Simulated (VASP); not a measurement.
# MgSe (space group P6_3mc): computed properties

These are LDA (Ceperley-Alder, Perdew-Zunger), VASP's LDA PAW potentials (set 64) (plane waves; VASP) values and carry that method's errors.

For MgSe, the space group is P6_3mc (186), the cell comes out as a = 4.167 Å, b = 4.167 Å, c = 6.719 Å, α = 90.00°, β = 90.00°, γ = 120.00° and the volume per atom comes out as 25.26 Å³/atom. The band gap (over mesh and band path) comes out as 2.59 eV, the smallest direct gap (over mesh and band path) is 2.59 eV and the band-edge character without spin-orbit coupling is direct, Γ to Γ. The band gap with spin-orbit coupling is 2.47 eV. The density is 3.40 g/cm³. The optical Γ-point spectrum is 55 (×2), 165, 273, 278 (×2), 282 (×2), 301 cm⁻¹.

MgSe is modelled in the hexagonal space group P6₃mc (No. 186), the wurtzite structure, Pearson symbol hP4. Cell: a = b = 4.167 Å, c = 6.719 Å, α = β = 90.00°, γ = 120.00°. Mg on 2b sees 4 Se at 2.540–2.543 Å (tetrahedral). Se on 2b sees 4 Mg at 2.540–2.543 Å (tetrahedral). (Neighbours: up to the widest gap in distance over summed covalent radii, below 1.35, at either atom; cation-cation and far metal-metal contacts left out.)

The structure comes from a computed database's MgSe entry (P6_3mc); how it stands against other phases isn't given here. It was relaxed first. Symmetry was kept, so distortions that lower it aren't found.
